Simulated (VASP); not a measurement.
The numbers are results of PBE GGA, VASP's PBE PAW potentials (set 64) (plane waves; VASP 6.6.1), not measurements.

A VASP calculation is set up with these files.

**POSCAR**
```
Au
1
    0.0000000000     2.1188105878     2.0772652822
    2.1188105878     0.0000000000     2.0772652822
    2.1188105878     2.1188105878     0.0000000000
Au
1
Direct
  0.0000000000   0.0000000000   0.0000000000
```

### KPOINTS
```
K-points
0
G
 14 14 14
```

### INCAR
```
EDIFF=1E-7   ! SCF stop (eV)
LASPH=.TRUE.   ! aspherical one-centre terms
LREAL=.FALSE.
GGA=PE   ! PBE
LCHARG=.FALSE.
ISIF=2   ! forces and stress, cell fixed
SIGMA=0.1
ISMEAR=1
LMAXMIX=6   ! l cut-off of mixed one-centre charges
PREC=Accurate
LWAVE=.FALSE.
ALGO=Normal   ! blocked Davidson
ENCUT=480
NELM=100   ! most electronic steps
SYSTEM=Au
```

POTCAR, in this order: Au (PBE.64 set). Program: vasp_std.

The resulting files:

File OSZICAR:
```
       N       E                     dE             d eps       ncg     rms          rms(c)
DAV:   1     0.397015111308E+02    0.39702E+02   -0.54833E+03  4976   0.998E+02
DAV:   2    -0.309222422507E+01   -0.42794E+02   -0.39878E+02  4562   0.189E+02
DAV:   3    -0.346473134994E+01   -0.37251E+00   -0.36899E+00  5207   0.182E+01
DAV:   4    -0.346575750470E+01   -0.10262E-02   -0.10261E-02  4950   0.102E+00
DAV:   5    -0.346576470761E+01   -0.72029E-05   -0.72038E-05  4937   0.819E-02    0.711E+00
DAV:   6    -0.322151401535E+01    0.24425E+00   -0.87206E-01  4512   0.894E+00    0.475E+00
DAV:   7    -0.320831527133E+01    0.13199E-01   -0.54607E-02  4729   0.222E+00    0.252E+00
DAV:   8    -0.320668751774E+01    0.16278E-02   -0.12529E-03  4637   0.367E-01    0.223E-01
DAV:   9    -0.320667022523E+01    0.17293E-04   -0.21488E-05  4849   0.478E-02    0.396E-02
DAV:  10    -0.320667623036E+01   -0.60051E-05   -0.44894E-06  4683   0.261E-02    0.584E-03
DAV:  11    -0.320667608818E+01    0.14218E-06   -0.59400E-08  3757   0.249E-03    0.303E-04
DAV:  12    -0.320667604890E+01    0.39283E-07   -0.47406E-09  2287   0.752E-04
   1 F= -.32066760E+01 E0= -.32067008E+01  d E =0.741673E-04
```

OUTCAR:
```
------------------------ aborting loop because EDIFF is reached ----------------------------------------
  FORCE on cell =-STRESS in cart. coord.  units (eV):
  Direction    XX          YY          ZZ          XY          YZ          ZX
  --------------------------------------------------------------------------------------
  Total       -0.5684917     -0.5684917     -0.5281048      0.0000000     -0.0000000      0.0000000
  in kB      -48.8346920    -48.8346920    -45.3653711      0.0000000     -0.0000000      0.0000000
  external PRESSURE =     -47.6782517 kB  Pullay stress =       0.0000000 kB
  volume of cell :       18.65
      direct lattice vectors                 reciprocal lattice vectors
     0.000000000  2.118810588  2.077265282    -0.235981452  0.235981452  0.240701082
     2.118810588  0.000000000  2.077265282     0.235981452 -0.235981452  0.240701082
     2.118810588  2.118810588  0.000000000     0.235981452  0.235981452 -0.240701082
 POSITION                                       TOTAL-FORCE (eV/Angst)
 -----------------------------------------------------------------------------------
      0.00000      0.00000      0.00000         0.000000     -0.000000      0.000000
 -----------------------------------------------------------------------------------
    total drift:                               -0.000000      0.000000      0.000000
  FREE ENERGIE OF THE ION-ELECTRON SYSTEM (eV)
  ---------------------------------------------------
  free  energy   TOTEN  =        -3.2066760489 eV

  energy  without entropy=       -3.2067502162  energy(sigma->0) =       -3.20670077
```
(Selected blocks of OUTCAR.)

**OUTCAR**
```
 val. band max:        7.9599232821   @ k =   0.5000   0.0000   0.0714

 cond. band min:       7.9843179410   @ k =   0.5000   0.0714   0.0000


 Fermi energy:         7.9677932131

 k-point     1 :       0.0000    0.0000    0.0000
  band No.  band energies     occupation
      1      -0.8976      2.00000
      2       3.7564      2.00000
      3       3.7564      2.00000
      4       3.9066      2.00000
      5       5.0131      2.00000
      6       5.1746      2.00000
      7      22.6535      0.00000
      8      26.0411      0.00000
      9      26.0411      0.00000

 k-point     2 :       0.0714    0.0000    0.0000
  band No.  band energies     occupation
      1      -0.7337      2.00000
      2       3.7338      2.00000
      3       3.8090      2.00000
      4       3.9343      2.00000
      5       4.9951      2.00000
      6       5.1493      2.00000
      7      22.8103      0.00000
      8      25.0176      0.00000
      9      26.2042      0.00000

 k-point     3 :       0.1429    0.0000    0.0000
  band No.  band energies     occupation
      1      -0.2638      2.00000
      2       3.6486      2.00000
      3       3.9276      2.00000
      4       4.0400      2.00000
      5       4.9826      2.00000
      6       5.1101      2.00000
      7      22.4421      0.00000
      8      23.5825      0.00000
      9      26.6256      0.00000

 k-point     4 :       0.2143    0.0000    0.0000
  band No.  band energies     occupation
      1       0.4223      2.00000
      2       3.6255      2.00000
      3       3.9953      2.00000
      4       4.1217      2.00000
      5       5.0939      2.00000
      6       5.1685      2.00000
      7      19.9886      0.00000
      8      23.6521      0.00000
      9      26.9530      0.00000

 k-point     5 :       0.2857   -0.0000    0.0000
  band No.  band energies     occupation
      1       1.0849      2.00000
      2       3.9400      2.00000
      3       3.9517      2.00000
...
```

Unless said otherwise, spin-orbit coupling is left out, though it shifts the bands of the heavy elements here.

The compound is Au in the fcc structure. This cell was strained or had an atom moved on purpose.
